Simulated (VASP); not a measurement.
A convergence study with VASP on CsPbBr₃ (cubic perovskite): one setting is varied, all else stays as given below, so the limit is that of these other settings. ε∞ is the independent-particle value.

```xyz
5
Lattice="5.8700 0.0000 0.0000 0.0000 5.8700 0.0000 0.0000 0.0000 5.8700" Properties=species:S:1:pos:R:3 pbc="T T T"
Cs     0.0000     0.0000     0.0000
Pb     2.9350     2.9350     2.9350
Br     2.9350     0.0000     2.9350
Br     0.0000     2.9350     2.9350
Br     2.9350     2.9350     0.0000
```

These are PBE GGA, VASP's PBE PAW potentials (set 64) (plane waves; VASP 6.6.1) values without spin-orbit coupling. The k-mesh is coarse and misses the R point, where the direct gap lies, so the study shows convergence with the number of bands only, not a converged ε∞ of the compound. The tightest run used: 550 eV cut-off, 3×3×3 Γ-centred mesh, Gaussian smearing of 0.050 eV, potentials Cs_sv Pb_d Br.

Question: The settings run are NBANDS = 23; NBANDS = 24; NBANDS = 26; NBANDS = 30; NBANDS = 38; NBANDS = 54; NBANDS = 86; NBANDS = 150. From which on does the mean ε∞ stay within 0.3  of the tightest run?

Answer: From NBANDS = 38 on: it is off by 0.29 there and by no more than 0.3 in any finer run, while NBANDS = 30 is off by 0.78.
| setting | mean ε∞ | bands | difference judged () |
|---|---|---|---|
| NBANDS = 23 | 1.57 | 23 | 2.07 |
| NBANDS = 24 | 2.04 | 24 | 1.60 |
| NBANDS = 26 | 2.45 | 26 | 1.19 |
| NBANDS = 30 | 2.86 | 30 | 0.78 |
| NBANDS = 38 | 3.35 | 38 | 0.29 |
| NBANDS = 54 | 3.56 | 54 | 0.08 |
| NBANDS = 86 | 3.62 | 86 | 0.02 |
| NBANDS = 150 | 3.64 | 150 | 0.00 |

The compound is CsPbBr3 in the cubic perovskite structure, the ideal cubic form; the compound distorts at low or room temperature. The cell was not relaxed at this level.
